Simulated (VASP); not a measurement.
Output of a VASP run:

### OSZICAR
```
       N       E                     dE             d eps       ncg     rms          rms(c)
DAV:   1     0.531061538078E+03    0.53106E+03   -0.23701E+04  1504   0.190E+03
DAV:   2     0.289699599530E+02   -0.50209E+03   -0.48326E+03  1687   0.476E+02
DAV:   3    -0.259708839161E+02   -0.54941E+02   -0.54653E+02  1747   0.175E+02
DAV:   4    -0.269617913484E+02   -0.99091E+00   -0.99037E+00  1656   0.260E+01
DAV:   5    -0.269708229216E+02   -0.90316E-02   -0.90309E-02  1761   0.231E+00    0.131E+01
DAV:   6    -0.247331143266E+02    0.22377E+01   -0.60936E+00  2472   0.451E+01    0.846E+00
DAV:   7    -0.247985935405E+02   -0.65479E-01   -0.19243E+00  1516   0.965E+00    0.519E+00
DAV:   8    -0.248173892117E+02   -0.18796E-01   -0.77858E-01  2345   0.195E+01    0.196E+00
DAV:   9    -0.247486561286E+02    0.68733E-01   -0.24819E-01  2566   0.161E+01    0.226E-01
DAV:  10    -0.247534570484E+02   -0.48009E-02   -0.60043E-02  2203   0.281E+00    0.214E-01
DAV:  11    -0.247531175363E+02    0.33951E-03   -0.45521E-03  2148   0.119E+00    0.849E-02
DAV:  12    -0.247532019925E+02   -0.84456E-04   -0.14531E-03  1609   0.288E-01    0.426E-02
DAV:  13    -0.247531630265E+02    0.38966E-04   -0.10989E-04  2080   0.176E-01    0.103E-02
DAV:  14    -0.247531627518E+02    0.27475E-06   -0.14645E-05  1998   0.102E-01    0.650E-03
DAV:  15    -0.247531625508E+02    0.20095E-06   -0.69604E-06  1686   0.509E-02
   1 F= -.24753163E+02 E0= -.24753163E+02  d E =-.256218E-15
```

OUTCAR:
```
------------------------ aborting loop because EDIFF is reached ----------------------------------------
  FORCE on cell =-STRESS in cart. coord.  units (eV):
  Direction    XX          YY          ZZ          XY          YZ          ZX
  --------------------------------------------------------------------------------------
  Total       -5.8236423     -5.8236423     -6.0920536      0.0000000      0.0000000      0.0000000
  in kB     -130.1910790   -130.1910790   -136.1915764      0.0000000      0.0000000      0.0000000
  external PRESSURE =    -132.1912448 kB  Pullay stress =       0.0000000 kB
  volume of cell :       71.67
      direct lattice vectors                 reciprocal lattice vectors
     4.756083000  0.000000000  0.000000000     0.210257054  0.000000000  0.000000000
     0.000000000  4.756083000  0.000000000     0.000000000  0.210257054  0.000000000
     0.000000000  0.000000000  3.168292000     0.000000000  0.000000000  0.315627474
 POSITION                                       TOTAL-FORCE (eV/Angst)
 -----------------------------------------------------------------------------------
      2.37804      2.37804      1.58415         0.000000      0.000000     -0.000000
      0.00000      0.00000      0.00000         0.000000      0.000000     -0.000000
      3.31432      3.31432      0.00000        -0.040650     -0.040650     -0.000000
      1.44176      1.44176      0.00000         0.040650      0.040650      0.000000
      3.81980      0.93628      1.58415         0.040650     -0.040650     -0.000000
      0.93628      3.81980      1.58415        -0.040650      0.040650      0.000000
 -----------------------------------------------------------------------------------
    total drift:                                0.000000     -0.000000     -0.000000
  FREE ENERGIE OF THE ION-ELECTRON SYSTEM (eV)
  ---------------------------------------------------
  free  energy   TOTEN  =       -24.7531625508 eV

  energy  without entropy=      -24.7531625508  energy(sigma->0) =      -24.75316255
```
(Selected blocks of OUTCAR.)

**POSCAR**
```
ZnF2
1
    4.7560830000     0.0000000000     0.0000000000
    0.0000000000     4.7560830000     0.0000000000
    0.0000000000     0.0000000000     3.1682920000
Zn F
2 4
Direct
  0.5000000000   0.5000000000   0.5000000000
  0.0000000000   0.0000000000   0.0000000000
  0.6968600000   0.6968600000   0.0000000000
  0.3031400000   0.3031400000   0.0000000000
  0.8031400000   0.1968600000   0.5000000000
  0.1968600000   0.8031400000   0.5000000000
```

**Question.** Write an INCAR and KPOINTS that could have produced this output.

**Answer.** This is not unique; one that fits is the input of the run itself, PBEsol GGA, plane waves, VASP's PBE PAW potentials (set 64).

**INCAR**
```
SYSTEM = ZnF2
PREC = Accurate; ENCUT = 400; LREAL = .FALSE.
LASPH = .TRUE.
EDIFF = 1E-6; NELM = 100; ALGO = Normal
LMAXMIX = 4
ISMEAR = 0; SIGMA = 0.05
GGA = PS
ISIF = 2
LWAVE = .FALSE.; LCHARG = .FALSE.
```

### KPOINTS
```
kpoints
0
G
  5 5 7
```

POTCAR, in this order: Zn F (PBE.64 set). Program: vasp_std.

At this cut-off the stress carries a Pulay error, which pulls relaxed volumes low.

The structure comes from a computed database's ZnF2 entry; how it stands against other phases isn't given here. The cell was not relaxed at this level.
